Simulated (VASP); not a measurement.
Method: PBEsol GGA, VASP's PBE PAW potentials (set 64) (plane waves; VASP). Each cell was relaxed at this level.

Without a dispersion term in the relaxation, distances and binding between the weakly bound layers, chains or molecules are unreliable, and so is what depends on them.

Task: Which of these has an unstable (imaginary) mode at Γ?
A. CoAl, Pm-3m (221)
B. HgBr, I4/mmm (139)
C. Tc, P6_3/mmc (194)
D. TlBiTe2, P4/mmm (123)

Result: D, TlBiTe2, P4/mmm (123). Its optical Γ-point modes are 64i, 23 (×2), 44, 54 (×2), 101 (×2), 114 cm⁻¹. This cell is a hypothetical ordering of Tl and Bi on a rock-salt-like lattice, not the rhombohedral phase in which TlBiTe2 is known, so the unstable mode says nothing against that phase.
